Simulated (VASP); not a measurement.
Consider the following.

```xyz
2
Lattice="0.0000 1.7950 1.7580 1.8096 0.0000 1.7580 1.8096 1.7950 0.0000" Properties=species:S:1:pos:R:3 pbc="T T T"
B      0.0000     0.0000     0.0000
N      0.9484     0.8975     0.8790
```

Calculation: PBE GGA, VASP's PBE PAW potentials (set 64) (plane waves; VASP 6.6.1). Run with 520 eV cut-off, 11×11×11 Γ-centred mesh, Gaussian smearing of 0.050 eV, potentials B N.

Problem. Give the stress tensor in GPa (positive for a compressed cell).

Solution. 
```
 9.61   0.00   0.00
 0.00  15.43  -2.12
 0.00  -2.12  27.87
```
The pressure is its mean diagonal, 17.64 GPa.

The compound is BN in the zinc blende structure. The cell was not relaxed at this level, atoms are displaced from their ideal sites.
